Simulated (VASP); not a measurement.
# Al33N32 (a cell with a defect) in VASP: single point with PBEsol

Aim: the single point of Al33N32 (a cell with a defect) with PBEsol.

Everything below comes from runs of VASP 6.6.1. Logs are shortened: lines on timing, memory, paths and dates and some standing lists are left out, and cuts for length are marked.

## (1) The cell of the first run

The cell holds a defect, 65 atoms: a = 8.755 Å, b = 8.755 Å, c = 8.755 Å, α = 90.00°, β = 90.00°, γ = 90.00°.

## (2) Single point, PBEsol

File INCAR:

```
  ALGO = Normal
  EDIFF = 1E-6
  ENCUT = 520
  GGA = PS
  ISIF = 2
  ISMEAR = -1
  ISYM = 0
  LASPH = T
  LCHARG = F
  LREAL = Auto
  LWAVE = F
  NBANDS = 168
  NELECT = 258.0
  NELM = 60
  PREC = Accurate
  SIGMA = 0.05
```

File KPOINTS:

```
Automatic mesh
0
Gamma
  1 1 1
  0.25 0.25 0.25
```

File POSCAR:

```
Al33N32
1.0
    8.7554440000      0.0000000000      0.0000000000
    0.0000000000      8.7554440000      0.0000000000
    0.0000000000      0.0000000000      8.7554440000
Al N
33 32
Direct
    0.9992410000      0.9987240000      0.9982380000
    0.9943540000      0.9939300000      0.4983910000
    0.9943550000      0.4989400000      0.9934580000
    0.0005160000      0.5000650000      0.4996050000
    0.4993960000      0.9939500000      0.9934440000
    0.5005040000      0.0001430000      0.4995920000
    0.5005150000      0.5001410000      0.9995610000
    0.5235950000      0.5229860000      0.5223650000
    0.2503450000      0.2500130000      0.9992070000
    0.2278470000      0.2273850000      0.5205890000
    0.2519040000      0.7563490000      0.9930680000
    0.2507030000      0.7500190000      0.4992890000
    0.7566690000      0.2514780000      0.9930960000
    0.7503880000      0.2503190000      0.4992650000
    0.7517520000      0.7512930000      0.9980590000
    0.7568360000      0.7564850000      0.4979570000
    0.2504180000      0.9997290000      0.2495650000
    0.2520760000      0.9934990000      0.7558250000
    0.2281490000      0.5209370000      0.2268370000
    0.2507850000      0.4996960000      0.7495180000
    0.7567390000      0.9935460000      0.2509980000
    0.7518180000      0.9985330000      0.7507970000
    0.7504450000      0.4997530000      0.2498360000
    0.7569580000      0.4984040000      0.7559500000
    0.0000160000      0.2501540000      0.2496440000
    0.9938610000      0.2515950000      0.7559400000
    0.9938400000      0.7563920000      0.2511880000
    0.9988590000      0.7514040000      0.7508670000
    0.5212080000      0.2279380000      0.2272650000
    0.5000450000      0.2504200000      0.7496160000
    0.4999770000      0.7500850000      0.2499620000
    0.4987850000      0.7565690000      0.7561200000
    0.3762020000      0.3763120000      0.3761100000
    0.1257210000      0.1253950000      0.1249780000
    0.1129430000      0.1125260000      0.6376740000
    0.1129820000      0.6381010000      0.1122880000
    0.1258620000      0.6250120000      0.6245200000
    0.6381630000      0.1127980000      0.1124100000
    0.6252920000      0.1255190000      0.6245420000
    0.6252790000      0.6250150000      0.1250880000
    0.6389810000      0.6386830000      0.6382120000
    0.3755170000      0.3753390000      0.1398880000
    0.3757050000      0.3754550000      0.6096690000
    0.3757270000      0.8754910000      0.1262710000
    0.3757600000      0.8752980000      0.6230780000
    0.8757100000      0.3754460000      0.1262610000
    0.8755470000      0.3753650000      0.6230820000
    0.8755580000      0.8752160000      0.1227350000
    0.8756540000      0.8753220000      0.6267120000
    0.3754990000      0.1403090000      0.3749100000
    0.3757720000      0.1267240000      0.8750520000
    0.3757030000      0.6101530000      0.3750360000
    0.3756660000      0.6235910000      0.8748840000
    0.8757580000      0.1267140000      0.3749890000
    0.8755330000      0.1231340000      0.8748150000
    0.8754950000      0.6235650000      0.3750140000
    0.8756680000      0.6272320000      0.8748460000
    0.1405860000      0.3752880000      0.3748970000
    0.1270780000      0.3754510000      0.8750390000
    0.1270850000      0.8754900000      0.3750110000
    0.1235810000      0.8752200000      0.8747050000
    0.6103410000      0.3755160000      0.3750550000
    0.6239070000      0.3754200000      0.8748250000
    0.6238790000      0.8752460000      0.3749520000
    0.6276230000      0.8753530000      0.8748880000
```

Potentials or basis: VASP PAW PBE potentials, release 64 (Al, N).

Run with:

```
cat potpaw_PBE.64/Al/POTCAR potpaw_PBE.64/N/POTCAR > POTCAR
mpirun -np 1 vasp_std > vasp.out
```

OUTCAR:

```text
EDIFF = 1E-6
   ENCUT = 520
   GGA = PS
   ISIF = 2
   ISMEAR = -1
   ISYM = 0
   LASPH = T
   LREAL = Auto
   NELECT = 258.0
   NELM = 60
   PREC = Accurate

 ion  position               nearest neighbor table
   1  0.999  0.999  0.998-  61 1.88  55 1.88  48 1.88  34 1.92  28 3.06  22 3.06  15 3.06  11 3.07
                            26 3.07  18 3.07  21 3.07  27 3.07  13 3.07   9 3.11  17 3.11  25 3.11
   2  0.994  0.994  0.498-  49 1.85  60 1.90  54 1.90  35 1.91  10 2.90  16 2.94  27 3.00  21 3.00
                            22 3.07  28 3.07  12 3.10  14 3.10  17 3.13  25 3.13  18 3.19  26 3.19
   3  0.994  0.499  0.993-  57 1.85  59 1.90  46 1.90  36 1.91  19 2.90  24 2.94  26 3.00  13 3.00
                            15 3.07  28 3.07  23 3.10  20 3.10   9 3.13  25 3.13  11 3.19  27 3.19
   4  0.001  0.500  0.500-  56 1.89  47 1.89  37 1.90  58 1.97  23 3.09  25 3.09  14 3.09  24 3.10
                            12 3.10  20 3.10  16 3.10  28 3.11  10 3.11  19 3.12  27 3.13  26 3.13
   5  0.499  0.994  0.993-  65 1.85  51 1.90  44 1.90  38 1.91  29 2.90  32 2.94  18 3.00  11 3.00
                            15 3.07  22 3.07  30 3.10  31 3.10  17 3.13   9 3.13  13 3.19  21 3.19
   6  0.501  0.000  0.500-  64 1.89  45 1.89  39 1.90  50 1.97  31 3.09  12 3.10  14 3.10  17 3.10
                            16 3.10  32 3.10  30 3.10  22 3.11  10 3.11  29 3.11  18 3.13  21 3.13
   7  0.501  0.500  1.000-  63 1.88  53 1.89  40 1.90  42 1.98  30 3.09  20 3.09  32 3.10  23 3.10
                            24 3.10   9 3.10  31 3.10  15 3.11  19 3.11  29 3.11  13 3.13  11 3.13
   8  0.524  0.523  0.522-  41 1.75  62 1.98  52 1.98  43 1.98  33 2.23  16 2.90  24 2.90  32 2.90
                            23 3.11  14 3.11  31 3.11  30 3.11  12 3.11  20 3.11
   9  0.250  0.250  0.999-  51 1.88  59 1.88  34 1.90  42 1.98  30 3.09  20 3.09  26 3.10  18 3.10
[... 67 lines left out ...]
  52  0.376  0.610  0.375-  12 1.97  31 1.97   8 1.98  19 1.99  33 2.05
  53  0.376  0.624  0.875-   7 1.89  20 1.89  11 1.90  32 1.90
  54  0.876  0.127  0.375-  25 1.89  14 1.89   2 1.90  21 1.90
  55  0.876  0.123  0.875-  13 1.85  26 1.85   1 1.88  22 1.88
  56  0.875  0.624  0.375-   4 1.89  23 1.89  16 1.90  27 1.90
  57  0.876  0.627  0.875-   3 1.85  24 1.85  15 1.88  28 1.88
  58  0.141  0.375  0.375-  10 1.97   4 1.97  19 1.97  25 1.98  33 2.06
  59  0.127  0.375  0.875-   9 1.88  20 1.89   3 1.90  26 1.90
  60  0.127  0.875  0.375-  17 1.89  12 1.89   2 1.90  27 1.90
  61  0.124  0.875  0.875-  11 1.85  18 1.85   1 1.88  28 1.88
  62  0.610  0.376  0.375-  14 1.97  23 1.97   8 1.98  29 1.99  33 2.05
  63  0.624  0.375  0.875-   7 1.88  30 1.89  24 1.90  13 1.90
  64  0.624  0.875  0.375-   6 1.89  31 1.89  16 1.90  21 1.90
  65  0.628  0.875  0.875-   5 1.85  32 1.85  15 1.88  22 1.88

IMPORTANT INFORMATION: All symmetrisations will be switched off!
NOSYMM: (Re-)initialisation of all symmetry stuff for point group C_1.

----------------------------------------------------------------------------------------

                                     Primitive cell

  volume of cell :     671.1731

  direct lattice vectors                    reciprocal lattice vectors
     8.755444000  0.000000000  0.000000000     0.114214653  0.000000000  0.000000000
     0.000000000  8.755444000  0.000000000     0.000000000  0.114214653  0.000000000
     0.000000000  0.000000000  8.755444000     0.000000000  0.000000000  0.114214653

  length of vectors
     8.755444000  8.755444000  8.755444000     0.114214653  0.114214653  0.114214653

  position of ions in fractional coordinates (direct lattice)
     0.999241000  0.998724000  0.998238000
     0.994354000  0.993930000  0.498391000
     0.994355000  0.498940000  0.993458000
     0.000516000  0.500065000  0.499605000
     0.499396000  0.993950000  0.993444000
     0.500504000  0.000143000  0.499592000
[... 57 lines left out ...]
     0.623879000  0.875246000  0.374952000
     0.627623000  0.875353000  0.874888000

  ion indices of the primitive-cell ions
   primitive index   ion index
                 1           1
                 2           2
                 3           3
                 4           4
                 5           5
                 6           6
[... 57 lines left out ...]
                64          64
                65          65

----------------------------------------------------------------------------------------

 KPOINTS: Automatic mesh

Automatic generation of k-mesh.
 Grid dimensions read from file:
 generate k-points for:    1    1    1

 Generating k-lattice:

  Cartesian coordinates                     Fractional coordinates (reciprocal lattice)
     0.114214653  0.000000000  0.000000000     1.000000000  0.000000000  0.000000000
     0.000000000  0.114214653  0.000000000     0.000000000  1.000000000  0.000000000
     0.000000000  0.000000000  0.114214653     0.000000000  0.000000000  1.000000000

  Length of vectors
     0.114214653  0.114214653  0.114214653

  Shift w.r.t. Gamma in fractional coordinates (k-lattice)
     0.250000000  0.250000000  0.250000000

 Subroutine IBZKPT returns following result:
 ===========================================

 Found      4 irreducible k-points:

 Following reciprocal coordinates:
            Coordinates               Weight
  0.250000  0.250000  0.250000      2.000000
 -0.250000  0.250000  0.250000      2.000000
 -0.250000 -0.250000  0.250000      2.000000
  0.250000 -0.250000  0.250000      2.000000
   k-points           NKPTS =      4   k-points in BZ     NKDIM =      4   number of bands    NBANDS=    168
   number of dos      NEDOS =    301   number of ions     NIONS =     65
   total plane-waves  NPLWV = 343000
   dimension x,y,z NGX =    70 NGY =   70 NGZ =   70
   dimension x,y,z NGXF=   140 NGYF=  140 NGZF=  140
   ions per type =              33  32
   NGX,Y,Z   is equivalent  to a cutoff of  13.29, 13.29, 13.29 a.u.
   NGXF,Y,Z  is equivalent  to a cutoff of  26.58, 26.58, 26.58 a.u.
 SYSTEM =  unknown system
   PREC   = accura    normal or accurate (medium, high low for compatibility)
   ISTART =      0    job   : 0-new  1-cont  2-samecut
   ICHARG =      2    charge: 1-file 2-atom 10-const
   ISPIN  =      1    spin polarized calculation?
   LNONCOLLINEAR =      F non collinear calculations
   LSORBIT =      F    spin-orbit coupling
   LASPH  =      T    aspherical Exc in radial PAW
   ENCUT  =  520.0 eV  38.22 Ry    6.18 a.u.  16.28 16.28 16.28*2*pi/ulx,y,z
   NELM   =     60;   NELMIN=  2; NELMDL= -5     # of ELM steps
   EDIFF  = 0.1E-05   stopping-criterion for ELM
   LREAL  =      T    real-space projection
   EDIFFG = 0.1E-04   stopping-criterion for IOM
   NSW    =      0    number of steps for IOM
   IBRION =     -1    ionic relax: 0-MD 1-quasi-New 2-CG
   NFREE  =      0    steps in history (QN), initial steepest desc. (CG)
   ISIF   =      2    stress and relaxation
   ISYM   =      0    0-nonsym 1-usesym 2-fastsym
   POTIM  = 0.5000    time-step for ionic-motion
   TEBEG  =    0.0;   TEEND  =   0.0 temperature during run
   PSTRESS=    0.0 pullay stress
   NELECT =     258.0000    total number of electrons
   NUPDOWN=      -1.0000    fix difference up-down
   EMIN   =  10.00;   EMAX   =-10.00  energy-range for DOS
   EFERMI =   0.00;   METHOD = LEGACY
   ISMEAR =    -1;   SIGMA  =   0.05  broadening in eV -4-tet -1-fermi 0-gaus
   EFERMI_NEDOS =   21; number of points for ismear=-14 and -15
   IALGO  =     38    algorithm
   IMIX   =      4    mixing-type and parameters
     AMIX     =   0.40;   BMIX     =  1.00
     AMIX_MAG =   1.60;   BMIX_MAG =  1.00
  volume/ion in A,a.u.               =      10.33        69.68
  Fermi-wavevector in a.u.,A,eV,Ry     =   1.190337  2.249411 19.278121  1.416902
  Thomas-Fermi vector in A             =   2.326424
   LORBIT       =      0    0 simple, 1 ext, 2 COOP (PROOUT), +10 PAW based schemes
   GGA     = PS    functional components
   LHFCALC =     F    Hartree Fock is set to
   AEXX    =    0.0000 exact exchange contribution
   IVDW    =     0    specifies the selected vdW correction
   LEPSILON=     F    determine dielectric tensor
   LRPA    =     F    only Hartree local field effects (RPA)
 non-spin polarized calculation
  energy-cutoff  :      520.00
  volume of cell :      671.17
 maximum number of plane-waves:     18052
 NGX is ok and might be reduce to    70
   NGX = 33   NGY = 33   NGZ = 33

 number of electron     257.9999950 magnetization

 Free energy of the ion-electron system (eV)
  ---------------------------------------------------
  ext. energy  EPLUGINS =         0.00000000
  ---------------------------------------------------
  free energy    TOTEN  =      -503.27516379 eV

  energy without entropy =     -503.19572563  energy(sigma->0) =     -503.23544471

 E-fermi :   9.7963     XC(G=0): -11.1835

 val. band max:        9.6949349191   @ k =  -0.2500   0.2500   0.2500
 cond. band min:       9.9333136352   @ k =  -0.2500   0.2500   0.2500
 fundamental gap:      0.2383787161
 Fermi energy:         9.7963133256

 k-point     1 :       0.2500    0.2500    0.2500
  band No.  band energies     occupation
      1      -9.2031      2.00000
      2      -8.4515      2.00000
      3      -8.1994      2.00000
      4      -8.1977      2.00000
      5      -7.8511      2.00000
      6      -7.6950      2.00000
[... 565 lines left out ...]
    140      11.6145      0.00000
    141      11.8240      0.00000
 [bands above 141 left out]

------------------------ aborting loop because EDIFF is reached ----------------------------------------

  FORCE on cell =-STRESS in cart. coord.  units (eV):
  Direction    XX          YY          ZZ          XY          YZ          ZX
  --------------------------------------------------------------------------------------
  -------------------------------------------------------------------------------------
  Total        1.2718592      1.2761310      1.2779165     -0.5135045     -0.3312334     -0.4512179
  in kB        3.0360932      3.0462904      3.0505527     -1.2258020     -0.7906971     -1.0771156
  external PRESSURE =       3.0443121 kB  Pullay stress =       0.0000000 kB

 VOLUME and BASIS-vectors are now :
 -----------------------------------------------------------------------------
  energy-cutoff  :      520.00
  volume of cell :      671.17
      direct lattice vectors                 reciprocal lattice vectors
     8.755444000  0.000000000  0.000000000     0.114214653  0.000000000  0.000000000
     0.000000000  8.755444000  0.000000000     0.000000000  0.114214653  0.000000000
     0.000000000  0.000000000  8.755444000     0.000000000  0.000000000  0.114214653

 POSITION                                       TOTAL-FORCE (eV/Angst)
 -----------------------------------------------------------------------------------
      8.74880      8.74427      8.74002         0.038761      0.052813      0.064586
      8.70601      8.70230      4.36363         0.051411      0.064426      0.064880
      8.70602      4.36844      8.69817         0.055893      0.055949      0.075686
      0.00452      4.37829      4.37426         0.088001      0.047373      0.046950
      4.37243      8.70247      8.69804         0.035012      0.073952      0.088921
      4.38213      0.00125      4.37415         0.033866      0.096135      0.046308
[... 57 lines left out ...]
      5.46234      7.66317      3.28287        -0.008682     -0.030752     -0.053725
      5.49512      7.66410      7.66003        -0.034638     -0.032230     -0.036806
 -----------------------------------------------------------------------------------
    total drift:                                0.007200      0.007469      0.014051

  FREE ENERGIE OF THE ION-ELECTRON SYSTEM (eV)
  ---------------------------------------------------
  free  energy   TOTEN  =      -503.2751637855 eV

  energy  without entropy=     -503.1957256311  energy(sigma->0) =     -503.23544471
```

Wall time 17 min (1 thread of AMD EPYC 7R43 (Zen 3), shared host); peak memory 0.77 GiB.

Results:

```
Free energy   : -503.2752 eV
Largest force : 0.154 eV/Å
```

Forces on the atoms (eV/Å):
```
Al   0.039  0.053  0.065
Al   0.051  0.064  0.065
Al   0.056  0.056  0.076
Al   0.088  0.047  0.047
Al   0.035  0.074  0.089
Al   0.034  0.096  0.046
Al   0.032  0.041  0.112
Al  -0.012  0.004  0.009
Al  -0.015 -0.015  0.133
Al   0.040  0.045  0.039
Al  -0.019 -0.036  0.140
Al  -0.040 -0.040  0.080
Al  -0.054 -0.007  0.141
Al  -0.056 -0.035  0.081
Al  -0.028 -0.011  0.108
Al  -0.028 -0.012  0.115
Al  -0.024  0.121 -0.009
Al  -0.033  0.133 -0.029
Al   0.029  0.042  0.054
Al  -0.048  0.087 -0.038
Al  -0.065  0.140  0.000
Al  -0.037  0.099 -0.008
Al  -0.064  0.084 -0.027
Al  -0.040  0.115 -0.007
Al   0.123 -0.029 -0.023
Al   0.133 -0.023 -0.045
Al   0.139 -0.050 -0.018
Al   0.104 -0.022 -0.019
Al   0.037  0.029  0.037
Al   0.084 -0.043 -0.047
Al   0.089 -0.047 -0.046
Al   0.108 -0.029 -0.030
Al  -0.020 -0.027 -0.033
N   -0.028 -0.019 -0.028
N   -0.059 -0.049  0.040
N   -0.062  0.036 -0.067
N   -0.020 -0.002  0.008
N    0.055 -0.062 -0.071
N    0.010 -0.015  0.006
N    0.009  0.006 -0.021
N   -0.002 -0.005  0.002
N   -0.017 -0.030 -0.043
N   -0.016 -0.027 -0.014
N   -0.032 -0.061 -0.025
N   -0.037 -0.043 -0.021
N   -0.044 -0.043 -0.024
N   -0.019 -0.047 -0.021
N   -0.022 -0.031 -0.027
N   -0.023 -0.030 -0.050
N   -0.019 -0.026 -0.031
N   -0.036 -0.017 -0.068
N   -0.017 -0.019 -0.029
N   -0.034 -0.020 -0.050
N   -0.051 -0.017 -0.047
N   -0.023 -0.011 -0.037
N   -0.018 -0.021 -0.055
N   -0.022 -0.049 -0.033
N   -0.023 -0.027 -0.036
N   -0.016 -0.042 -0.070
N   -0.014 -0.064 -0.048
N   -0.012 -0.033 -0.033
N    0.003 -0.028 -0.030
N   -0.008 -0.049 -0.044
N   -0.009 -0.031 -0.054
N   -0.035 -0.032 -0.037
```

Caveat: the k points lie up to 0.72 Å⁻¹ apart; the cell carries a net charge on a neutralising background, which shifts energy and pressure; the cell is charged against a uniform background, so pressure and absolute levels hang on convention; the PAW data sets were made with another functional, which shifts forces and pressure a little.
